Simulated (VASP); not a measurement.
Data:

```yaml
crystal:
  lattice:
    - [0.00000, 2.05057, 2.05057]
    - [2.05057, 0.00000, 2.05057]
    - [2.05057, 2.05057, 0.00000]
  atoms:
    - { symbol: Ag, position: [0.00000, 0.00000, 0.00000] }
```

Level of theory: r2SCAN meta-GGA, VASP's PBE PAW potentials (set 64) (plane waves; VASP). Settings: 480 eV cut-off, 18×18×18 Γ-centred mesh, first-order Methfessel-Paxton smearing of 0.10 eV, potentials Ag.

Stress in GPa, positive for a compressed cell; the cube axes lie along x, y and z, and the ions stay on their sites.

| strain | σxx | σyy | σzz |
|---|---|---|---|
| none | 0.39 | 0.39 | 0.39 |
| εzz = +0.5 % | -0.07 | -0.07 | -0.26 |
| εzz = -0.5 % | 0.88 | 0.88 | 1.05 |
| εzz = +1.0 % | -0.50 | -0.50 | -0.92 |
| εzz = -1.0 % | 1.38 | 1.38 | 1.73 |
| εzz = +1.5 % | -0.91 | -0.91 | -1.54 |
| εzz = -1.5 % | 1.89 | 1.89 | 2.46 |
| εzz = +2.0 % | -1.32 | -1.32 | -2.12 |
| εzz = -2.0 % | 2.42 | 2.42 | 3.23 |

### Question
Fit C11 and C12 to these rows, and predict the stress for εzz = +3.0 %.

### Answer
Least squares on Δσ_i = −C11 ε_i − C12 (ε_j + ε_k) over all components shown gives C11 = 133 GPa and C12 = 94 GPa, and so σxx, σyy, σzz = -2.42, -2.42, -3.61 GPa. The run gave -2.07, -2.07, -3.24 GPa; the difference holds the non-linear terms and numerical noise.

Left out are shears, moved atoms, failed runs and, from the fit, strains over 2.5 %.

The compound is Ag in the fcc structure.
